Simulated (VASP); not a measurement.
Data:

```yaml
crystal:
  lattice:
    - [3.56869, 0.00000, 0.00000]
    - [0.00000, 3.56869, 0.00000]
    - [0.00000, 0.00000, 3.56869]
  atoms:
    - { symbol: Fe, position: [0.00000, 0.00000, 0.00000] }
    - { symbol: Ni, position: [0.00000, 0.50000, 0.50000] }
    - { symbol: Ni, position: [0.50000, 0.00000, 0.50000] }
    - { symbol: Ni, position: [0.50000, 0.50000, 0.00000] }
```

Method: PBE GGA, VASP's PBE PAW potentials (set 64) (plane waves; VASP). Numerical set-up: 300 eV cut-off, 9×9×9 Γ-centred mesh, Fermi-Dirac smearing of 0.14 eV, potentials Fe Ni.

At this cut-off the stress carries a Pulay error, which pulls relaxed volumes low. The run has a spin-polarised start.

What does the run give for the cell moment, energy per atom (σ→0), pressure, band gap (on the k-mesh) with the smallest direct gap where there is one?

| Property | Value |
|---|---|
| band gap (on the k-mesh) | none (metal, semimetal or under 0.01 eV) |
| cell moment | 4.74 μB |
| energy per atom (σ→0) | -6.254 eV/atom |
| pressure | -4.02 GPa |

Give the moment on each site (PAW-sphere projection).

```csv
site,moment (μB)
Fe1,2.90
Ni2,0.63
Ni3,0.63
Ni4,0.63
```

Total energies compare only between runs with the same potentials, cut-off and functional.

The structure comes from a computed database's FeNi3 entry; how it stands against other phases isn't given here. The cell was scaled from that entry's and not relaxed at this level, so the pressure reflects the chosen volume as well as the Pulay error.
